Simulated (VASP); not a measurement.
Method: PBE GGA, VASP's PBE PAW potentials (set 64) (plane waves; VASP).

Input for VASP

**POSCAR**
```
Gd
1
    1.8150000000    -3.1436720000     0.0000000000
    1.8150000000     3.1436720000     0.0000000000
    0.0000000000     0.0000000000     5.7800000000
Gd
2
Direct
  0.3333330000   0.6666670000   0.2500000000
  0.6666670000   0.3333330000   0.7500000000
```

KPOINTS:
```
K-points
0
Monkhorst Pack
 11 11 7
0 0 0
```

### INCAR
```
! general
SYSTEM  = Gd
PREC    = Accurate
ENCUT   = 400
LREAL   = .FALSE.
LASPH   = .TRUE.

! electronic loop
EDIFF   = 1E-6
NELM    = 100
ALGO    = Normal
LMAXMIX = 6

! smearing
ISMEAR  = 1
SIGMA   = 0.1

! functional
GGA     = PE

! ions
ISIF    = 2

! output
LWAVE   = .FALSE.
LCHARG  = .FALSE.
```

POTCAR, in this order: Gd_3 (PBE.64 set). Program: vasp_std.

Output

### OSZICAR
```
       N       E                     dE             d eps       ncg     rms          rms(c)
DAV:   1     0.333380546545E+02    0.33338E+02   -0.78272E+03  1664   0.100E+03
DAV:   2    -0.770926492662E+01   -0.41047E+02   -0.40064E+02  1889   0.207E+02
DAV:   3    -0.912262608822E+01   -0.14134E+01   -0.13244E+01  2246   0.248E+01
DAV:   4    -0.915013756351E+01   -0.27511E-01   -0.27110E-01  2113   0.352E+00
DAV:   5    -0.915086666630E+01   -0.72910E-03   -0.72894E-03  2472   0.417E-01    0.224E+01
DAV:   6    -0.915214974625E+01   -0.12831E-02   -0.21142E-02  1869   0.117E+00    0.134E+01
DAV:   7    -0.916066564245E+01   -0.85159E-02   -0.38060E-02  1874   0.156E+00    0.205E-01
DAV:   8    -0.916033356064E+01    0.33208E-03   -0.21428E-03  1984   0.345E-01    0.557E-02
DAV:   9    -0.916034205137E+01   -0.84907E-05   -0.20324E-04  2158   0.105E-01    0.332E-02
DAV:  10    -0.916033711205E+01    0.49393E-05   -0.29086E-05  2026   0.379E-02    0.401E-02
DAV:  11    -0.916033865607E+01   -0.15440E-05   -0.45215E-06  1949   0.150E-02    0.131E-03
DAV:  12    -0.916033884259E+01   -0.18651E-06   -0.26282E-07  1147   0.399E-03
   1 F= -.91603388E+01 E0= -.91603556E+01  d E =0.503763E-04
```

OUTCAR:
```
------------------------ aborting loop because EDIFF is reached ----------------------------------------
  FORCE on cell =-STRESS in cart. coord.  units (eV):
  Direction    XX          YY          ZZ          XY          YZ          ZX
  --------------------------------------------------------------------------------------
  Total       -0.0040799     -0.0040799     -0.2030257      0.0000000      0.0000000     -0.0000000
  in kB       -0.0991032     -0.0991032     -4.9316231      0.0000000      0.0000000     -0.0000000
  external PRESSURE =      -1.7099431 kB  Pullay stress =       0.0000000 kB
  volume of cell :       65.96
      direct lattice vectors                 reciprocal lattice vectors
     1.815000000 -3.143672000  0.000000000     0.275482094 -0.159049672  0.000000000
     1.815000000  3.143672000  0.000000000     0.275482094  0.159049672  0.000000000
     0.000000000  0.000000000  5.780000000     0.000000000  0.000000000  0.173010381
 POSITION                                       TOTAL-FORCE (eV/Angst)
 -----------------------------------------------------------------------------------
      1.81500      1.04789      1.44500         0.000000     -0.000000      0.000000
      1.81500     -1.04789      4.33500        -0.000000      0.000000      0.000000
 -----------------------------------------------------------------------------------
    total drift:                                0.000000      0.000115     -0.000011
  FREE ENERGIE OF THE ION-ELECTRON SYSTEM (eV)
  ---------------------------------------------------
  free  energy   TOTEN  =        -9.1603388426 eV

  energy  without entropy=       -9.1603892189  energy(sigma->0) =       -9.16035563
```
(Selected blocks of OUTCAR.)

**OUTCAR**
```
 val. band max:        3.2074164005   @ k =   0.2727   0.1818   0.4286

 cond. band min:       3.2345365255   @ k =   0.1818   0.1818   0.4286


 Fermi energy:         3.2283004465

 k-point     1 :       0.0000    0.0000    0.0000
  band No.  band energies     occupation
      1     -19.0629      2.00000
      2     -18.4220      2.00000
      3     -18.4220      2.00000
      4     -18.3104      2.00000
      5     -18.3104      2.00000
      6     -18.2800      2.00000
      7      -1.4980      2.00000
      8       1.1375      2.00000
      9       4.6300     -0.00000
     10       4.9284     -0.00000
     11       4.9284     -0.00000
     12       5.1258     -0.00000
     13       5.5846      0.00000

 k-point     2 :       0.0909    0.0000    0.0000
  band No.  band energies     occupation
      1     -19.0434      2.00000
      2     -18.4648      2.00000
      3     -18.4361      2.00000
      4     -18.3555      2.00000
      5     -18.3162      2.00000
      6     -18.2886      2.00000
      7      -1.2992      2.00000
      8       1.3303      2.00000
      9       4.3551     -0.00000
     10       4.4737     -0.00000
     11       5.1183     -0.00000
     12       5.3463      0.00000
     13       5.4837      0.00000

 k-point     3 :       0.1818    0.0000    0.0000
  band No.  band energies     occupation
      1     -18.9881      2.00000
      2     -18.5796      2.00000
      3     -18.4724      2.00000
      4     -18.4723      2.00000
      5     -18.3329      2.00000
      6     -18.3146      2.00000
      7      -0.7426      2.00000
      8       1.8186      2.00000
      9       3.7200     -0.00000
     10       3.8746     -0.00000
     11       4.8946     -0.00000
     12       5.4859      0.00000
     13       5.5720      0.00000

 k-point     4 :       0.2727    0.0000    0.0000
  band No.  band energies     occupation
      1     -18.9063      2.00000
      2     -18.7294      2.00000
      3     -18.6173      2.00000
...
```

The 4f electrons are frozen in the core of the lanthanide potential, so the 4f levels and their magnetism are missing. The run is also not spin-polarised, whereas real Gd is a ferromagnet at low temperature. Gd is a metal: the band maximum and minimum printed above are only the mesh levels on either side of the Fermi energy, not the edges of a gap.

The crystal is elemental Gd in the hcp structure. The cell was not relaxed at this level. The run is one of a series of settings (KPOINTS 11×11×7 Monkhorst-Pack mesh against the base run), some of them coarse on purpose.
